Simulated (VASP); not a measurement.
VASP input:

**INCAR**
```
SYSTEM = ZrS2
PREC = Accurate
ENCUT = 400
EDIFF = 1E-6
NELM = 100
ALGO = Normal
LREAL = .FALSE.
LASPH = .TRUE.
ISMEAR = 1
SIGMA = 0.2
GGA = PE
LMAXMIX = 4
LWAVE = .FALSE.
LCHARG = .FALSE.
ISIF = 2
```

**KPOINTS**
```
Automatic mesh
0
Gamma
6 6 4
0 0 0
```

**POSCAR**
```
ZrS2
1
    1.8300000000    -3.1696530000     0.0000000000
    1.8300000000     3.1696530000     0.0000000000
    0.0000000000     0.0000000000     5.8200000000
Zr S
1 2
Direct
  0.0000000000   0.0000000000   0.0000000000
  0.3333330000   0.6666670000   0.2500000000
  0.6666670000   0.3333330000   0.7500000000
```

POTCAR, in this order: Zr_sv S (PBE.64 set). Program: vasp_std.

Question: One choice in this input is risky. Which, and does it do harm here?

Answer: The risk: Methfessel-Paxton smearing was used on a material with a gap. Here it does no harm: the run (PBE GGA, plane waves, VASP's PBE PAW potentials (set 64)) converges to the same energy and pressure as with the safe setting.
**OSZICAR**
```
       N       E                     dE             d eps       ncg     rms          rms(c)
DAV:   1     0.151426327188E+03    0.15143E+03   -0.10804E+04   768   0.114E+03
DAV:   2    -0.153769276244E+02   -0.16680E+03   -0.16481E+03  1024   0.287E+02
DAV:   3    -0.233670177828E+02   -0.79901E+01   -0.79801E+01  1336   0.606E+01
DAV:   4    -0.234917939555E+02   -0.12478E+00   -0.12474E+00  1080   0.720E+00
DAV:   5    -0.234968133561E+02   -0.50194E-02   -0.50193E-02  1232   0.969E-01    0.167E+01
DAV:   6    -0.214378238004E+02    0.20590E+01   -0.87124E+00   904   0.164E+01    0.840E+00
DAV:   7    -0.213803288018E+02    0.57495E-01   -0.63465E-01  1184   0.482E+00    0.380E+00
DAV:   8    -0.213853618487E+02   -0.50330E-02   -0.83336E-02  1056   0.197E+00    0.769E-01
DAV:   9    -0.213862075840E+02   -0.84574E-03   -0.10213E-02  1000   0.724E-01    0.438E-01
DAV:  10    -0.213864935507E+02   -0.28597E-03   -0.16918E-03  1104   0.309E-01    0.167E-01
DAV:  11    -0.213864632905E+02    0.30260E-04   -0.14995E-04  1080   0.825E-02    0.513E-02
DAV:  12    -0.213864913517E+02   -0.28061E-04   -0.62819E-05   952   0.551E-02    0.268E-02
DAV:  13    -0.213864909704E+02    0.38128E-06   -0.20936E-06   840   0.869E-03
   1 F= -.21386491E+02 E0= -.21386980E+02  d E =0.146608E-02
```

The compound is ZrS2 in the 1T layered structure. The cell was not relaxed at this level.
